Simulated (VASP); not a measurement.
Level of theory: PBEsol GGA, VASP's PBE PAW potentials (set 64) (plane waves; VASP 6.6.1).

VASP ran on this input.

File POSCAR:
```
K2S
1
    0.0000000000     3.6674286000     3.7407771720
    3.7407771720     0.0000000000     3.7407771720
    3.7407771720     3.6674286000     0.0000000000
K S
2 1
Direct
  0.2500000000   0.2500000000   0.2500000000
  0.7500000000   0.7500000000   0.7500000000
  0.0000000000   0.0000000000   0.0000000000
```

KPOINTS:
```
Automatic
0
Gamma
6 6 6
```

### INCAR
```
! general
SYSTEM = K2S
PREC   = Accurate
ENCUT  = 480   ! plane-wave cut-off (eV)
LREAL  = .FALSE.   ! projection in real space or not
LASPH  = .TRUE.

! electronic loop
EDIFF  = 1E-7   ! SCF stop (eV)
NELM   = 100   ! most electronic steps
ALGO   = Normal   ! blocked Davidson

! smearing
ISMEAR = 0
SIGMA  = 0.05   ! width (eV)

! functional
GGA    = PS   ! PBEsol

! ions
IBRION = 2   ! conjugate gradients
NSW    = 30   ! most ionic steps
ISIF   = 2   ! forces and stress, cell fixed
EDIFFG = -0.01   ! ionic stop

! output
LWAVE  = .FALSE.
LCHARG = .FALSE.
```

POTCAR, in this order: K_sv S (PBE.64 set). Program: vasp_std.

The resulting files:

OSZICAR:
```
       N       E                     dE             d eps       ncg     rms          rms(c)
DAV:   1     0.150493574312E+03    0.15049E+03   -0.10751E+04   960   0.121E+03
DAV:   2     0.575456858255E+00   -0.14992E+03   -0.14776E+03  1088   0.327E+02
DAV:   3    -0.109287093317E+02   -0.11504E+02   -0.11452E+02  1816   0.733E+01
DAV:   4    -0.111837966675E+02   -0.25509E+00   -0.25501E+00  1400   0.101E+01
DAV:   5    -0.111968089280E+02   -0.13012E-01   -0.13012E-01  1600   0.139E+00    0.507E+00
DAV:   6    -0.992821789340E+01    0.12686E+01   -0.39720E+00  1144   0.869E+00    0.455E+00
DAV:   7    -0.984892614752E+01    0.79292E-01   -0.94049E-01  1256   0.369E+00    0.342E+00
DAV:   8    -0.986186907994E+01   -0.12943E-01   -0.24822E-01  1088   0.223E+00    0.825E-01
DAV:   9    -0.985039020302E+01    0.11479E-01   -0.77976E-02  1304   0.923E-01    0.505E-01
DAV:  10    -0.985415052545E+01   -0.37603E-02   -0.61103E-03  1056   0.386E-01    0.110E-01
DAV:  11    -0.985414655757E+01    0.39679E-05   -0.14470E-03  1472   0.132E-01    0.843E-02
DAV:  12    -0.985437464709E+01   -0.22809E-03   -0.66385E-04  1024   0.998E-02    0.320E-02
DAV:  13    -0.985437457785E+01    0.69233E-07   -0.37183E-05  1432   0.238E-02    0.343E-03
DAV:  14    -0.985437477842E+01   -0.20057E-06   -0.76109E-06  1224   0.957E-03    0.552E-03
DAV:  15    -0.985437492772E+01   -0.14930E-06   -0.11041E-06  1032   0.446E-03    0.718E-04
DAV:  16    -0.985437493241E+01   -0.46887E-08   -0.59853E-08   952   0.138E-03
   1 F= -.98543749E+01 E0= -.98543749E+01  d E =-.985437E+01
```

File OUTCAR:
```
------------------------ aborting loop because EDIFF is reached ----------------------------------------
  FORCE on cell =-STRESS in cart. coord.  units (eV):
  Direction    XX          YY          ZZ          XY          YZ          ZX
  --------------------------------------------------------------------------------------
  Total       -0.5354374     -0.2327202     -0.5354374      0.0000000      0.0000000      0.0000000
  in kB       -8.3580299     -3.6326986     -8.3580299      0.0000000      0.0000000      0.0000000
  external PRESSURE =      -6.7829194 kB  Pullay stress =       0.0000000 kB
  volume of cell :      102.64
      direct lattice vectors                 reciprocal lattice vectors
     0.000000000  3.667428600  3.740777172    -0.133662065  0.136335306  0.133662065
     3.740777172  0.000000000  3.740777172     0.133662065 -0.136335306  0.133662065
     3.740777172  3.667428600  0.000000000     0.133662065  0.136335306 -0.133662065
  FREE ENERGIE OF THE ION-ELECTRON SYSTEM (eV)
  ---------------------------------------------------
  free  energy   TOTEN  =        -9.8543749324 eV

  energy  without entropy=       -9.8543749324  energy(sigma->0) =       -9.85437493

 reached required accuracy - stopping structural energy minimisation
```
(Selected blocks of OUTCAR.)

OUTCAR:
```
 val. band max:       -0.4719692360   @ k =   0.5000   0.5000   0.0000

 cond. band min:       1.7664915377   @ k =   0.0000   0.0000   0.0000


 Fermi energy:        -0.2509184998

 k-point     1 :       0.0000    0.0000    0.0000
  band No.  band energies     occupation
      1     -29.5391      2.00000
      2     -29.4577      2.00000
      3     -13.2292      2.00000
      4     -13.1821      2.00000
      5     -13.1821      2.00000
      6     -12.9656      2.00000
      7     -12.9656      2.00000
      8     -12.9515      2.00000
      9     -10.0670      2.00000
     10      -0.6813      2.00000
     11      -0.6813      2.00000
     12      -0.6615      2.00000
     13       1.7665      0.00000
     14       4.8868      0.00000
     15       4.9643      0.00000
     16       6.8532      0.00000

 k-point     2 :       0.1667    0.0000    0.0000
  band No.  band energies     occupation
      1     -29.5334      2.00000
      2     -29.4629      2.00000
      3     -13.2157      2.00000
      4     -13.1744      2.00000
      5     -13.1697      2.00000
      6     -13.0041      2.00000
      7     -12.9821      2.00000
      8     -12.9746      2.00000
      9     -10.0141      2.00000
     10      -0.8588      2.00000
     11      -0.6519      2.00000
     12      -0.6350      2.00000
     13       2.3171      0.00000
     14       4.9243      0.00000
     15       5.0040      0.00000
     16       6.3456      0.00000

 k-point     3 :       0.3333    0.0000   -0.0000
  band No.  band energies     occupation
      1     -29.5181      2.00000
      2     -29.4774      2.00000
      3     -13.1911      2.00000
      4     -13.1494      2.00000
      5     -13.1343      2.00000
      6     -13.0782      2.00000
      7     -13.0263      2.00000
      8     -13.0257      2.00000
      9      -9.9148      2.00000
     10      -1.0619      2.00000
     11      -0.5929      2.00000
     12      -0.5686      2.00000
     13       3.3354      0.00000
...
```

The compound is K2S in the antifluorite structure. This cell was strained or had an atom moved on purpose.
